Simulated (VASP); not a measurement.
Calculation: TPSS meta-GGA, VASP's PBE PAW potentials (set 64) (plane waves; VASP).

A VASP calculation is set up with these files.

### POSCAR
```
PbS
1
    0.0000000000     2.9937655902     2.9937655902
    2.9937655902     0.0000000000     2.9937655902
    2.9937655902     2.9937655902     0.0000000000
Pb S
1 1
Direct
  0.0000000000   0.0000000000   0.0000000000
  0.5000000000   0.5000000000   0.5000000000
```

### KPOINTS_OPT
```
k-points along high-symmetry lines
10
Line-mode
Reciprocal
  0.000000   0.000000   0.000000 ! GAMMA
  0.500000   0.000000   0.500000 ! X

  0.500000   0.000000   0.500000 ! X
  0.625000   0.250000   0.625000 ! U

  0.375000   0.375000   0.750000 ! K
  0.000000   0.000000   0.000000 ! GAMMA

  0.000000   0.000000   0.000000 ! GAMMA
  0.500000   0.500000   0.500000 ! L

  0.500000   0.500000   0.500000 ! L
  0.500000   0.250000   0.750000 ! W

  0.500000   0.250000   0.750000 ! W
  0.500000   0.000000   0.500000 ! X
```

File KPOINTS:
```
Automatic
0
G
  9 9 9
```

### INCAR
```
SYSTEM = PbS
PREC = Accurate
ENCUT = 520
EDIFF = 1E-7
NELM = 100
ALGO = Normal
LREAL = .FALSE.
LASPH = .TRUE.
ISMEAR = -5
METAGGA = TPSS
LMIXTAU = .TRUE.
LMAXMIX = 4
LWAVE = .FALSE.
LCHARG = .FALSE.
LORBIT = 11
NEDOS = 601
ISIF = 2
```

POTCAR, in this order: Pb_d S (PBE.64 set). Program: vasp_std.

Output

OSZICAR:
```
       N       E                     dE             d eps       ncg     rms          rms(c)
DAV:   1     0.145550454733E+03    0.14555E+03   -0.99480E+03   988   0.152E+03
DAV:   2    -0.277465111500E+01   -0.14833E+03   -0.14549E+03  1034   0.356E+02
DAV:   3    -0.141077510583E+02   -0.11333E+02   -0.11267E+02  1306   0.101E+02
DAV:   4    -0.143656832052E+02   -0.25793E+00   -0.25780E+00  1066   0.171E+01
DAV:   5    -0.143745430399E+02   -0.88598E-02   -0.88595E-02  1398   0.320E+00    0.515E+00
DAV:   6    -0.131840269974E+02    0.11905E+01   -0.46656E+00   980   0.288E+01    0.215E+00
DAV:   7    -0.133143373725E+02   -0.13031E+00   -0.61873E-01  1238   0.101E+01    0.148E+00
DAV:   8    -0.133393890380E+02   -0.25052E-01   -0.36296E-01  1004   0.493E+00    0.107E+00
DAV:   9    -0.133176038172E+02    0.21785E-01   -0.72573E-02   992   0.353E+00    0.760E-01
DAV:  10    -0.133483253968E+02   -0.30722E-01   -0.55959E-02   992   0.373E+00    0.115E-01
DAV:  11    -0.133503078359E+02   -0.19824E-02   -0.39170E-03  1088   0.789E-01    0.212E-01
DAV:  12    -0.133506257600E+02   -0.31792E-03   -0.16445E-04  1244   0.116E-01    0.208E-01
DAV:  13    -0.133507698943E+02   -0.14413E-03   -0.11055E-03  1208   0.436E-01    0.578E-02
DAV:  14    -0.133522333704E+02   -0.14635E-02   -0.16021E-03   992   0.606E-01    0.911E-02
DAV:  15    -0.133522468667E+02   -0.13496E-04   -0.31078E-05  1300   0.588E-02    0.914E-02
DAV:  16    -0.133522359292E+02    0.10938E-04   -0.36350E-06  1258   0.275E-02    0.772E-02
DAV:  17    -0.133522285899E+02    0.73393E-05   -0.24559E-04  1258   0.276E-01    0.424E-02
DAV:  18    -0.133522306121E+02   -0.20222E-05   -0.18437E-05  1010   0.641E-02    0.278E-02
DAV:  19    -0.133522317066E+02   -0.10945E-05   -0.27175E-06  1022   0.178E-02    0.158E-02
DAV:  20    -0.133522320259E+02   -0.31929E-06   -0.47548E-06  1330   0.242E-02    0.470E-03
DAV:  21    -0.133522321424E+02   -0.11654E-06   -0.34271E-07  1016   0.733E-03    0.655E-03
DAV:  22    -0.133522320681E+02    0.74303E-07   -0.42180E-07   844   0.989E-03
   1 F= -.13352232E+02 E0= -.13352232E+02  d E =0.000000E+00
       N       E                     dE             ncg
       N       E                     dE             ncg
```

### OUTCAR
```
------------------------ aborting loop because EDIFF is reached ----------------------------------------
  FORCE on cell =-STRESS in cart. coord.  units (eV):
  Direction    XX          YY          ZZ          XY          YZ          ZX
  --------------------------------------------------------------------------------------
  Total        0.0128801      0.0128801      0.0128801     -0.0000000      0.0000000      0.0000000
  in kB        0.3845452      0.3845452      0.3845452     -0.0000000      0.0000000      0.0000000
  external PRESSURE =       0.3845452 kB  Pullay stress =       0.0000000 kB
  volume of cell :       53.66
      direct lattice vectors                 reciprocal lattice vectors
     0.000000000  2.993765590  2.993765590    -0.167013744  0.167013744  0.167013744
     2.993765590  0.000000000  2.993765590     0.167013744 -0.167013744  0.167013744
     2.993765590  2.993765590  0.000000000     0.167013744  0.167013744 -0.167013744
  FREE ENERGIE OF THE ION-ELECTRON SYSTEM (eV)
  ---------------------------------------------------
  free  energy   TOTEN  =       -13.3522320681 eV

  energy  without entropy=      -13.3522320681  energy(sigma->0) =      -13.35223207

 total charge

# of ion       s       p       d       tot
------------------------------------------
    1        1.470   0.465   9.827  11.763
    2        1.338   2.342   0.000   3.680
--------------------------------------------------
tot          2.809   2.807   9.827  15.443
```
(Selected blocks of OUTCAR.)

### OUTCAR
```
 val. band max:        5.2110920306   @ k =   0.4444   0.0000   0.0000

 cond. band min:       6.0411606963   @ k =   0.4444   0.0000   0.0000


 Fermi energy:         5.2367646895

 k-point     1 :       0.0000    0.0000    0.0000
  band No.  band energies     occupation
      1     -11.4511      2.00000
      2     -11.4511      2.00000
      3     -11.4511      2.00000
      4     -11.4374      2.00000
      5     -11.4374      2.00000
      6      -8.2112      2.00000
      7      -0.6782      2.00000
      8       3.3327      2.00000
      9       3.3327      2.00000
     10       3.3327      2.00000
     11      10.6731      0.00000
     12      10.6731      0.00000
     13      10.6731      0.00000
     14      12.2624      0.00000

 k-point     2 :       0.1111    0.0000    0.0000
  band No.  band energies     occupation
      1     -11.4505      2.00000
      2     -11.4487      2.00000
      3     -11.4487      2.00000
      4     -11.4380      2.00000
      5     -11.4380      2.00000
      6      -8.1111      2.00000
      7      -1.0179      2.00000
      8       3.3624      2.00000
      9       3.3624      2.00000
     10       3.5871      2.00000
     11       9.6289      0.00000
     12      10.0551      0.00000
     13      10.0551      0.00000
     14      12.1377      0.00000

 k-point     3 :       0.2222    0.0000    0.0000
  band No.  band energies     occupation
      1     -11.4526      2.00000
      2     -11.4526      2.00000
      3     -11.4494      2.00000
      4     -11.4299      2.00000
      5     -11.4299      2.00000
      6      -7.8294      2.00000
      7      -1.7951      2.00000
      8       3.4480      2.00000
      9       3.4480      2.00000
     10       4.1267      2.00000
     11       8.1338      0.00000
     12       9.0044      0.00000
     13       9.0044      0.00000
     14      12.1594      0.00000

 k-point     4 :       0.3333    0.0000    0.0000
  band No.  band energies     occupation
...
```

Unless said otherwise, spin-orbit coupling is left out, though it shifts the bands of the heavy elements here.

The compound is PbS in the rock salt structure. It was relaxed first. The band edges printed above are those of the 9×9×9 mesh, which misses L and so overstates the gap. With the k-points of the path included, the gap is direct at L and 0.47 eV wide.
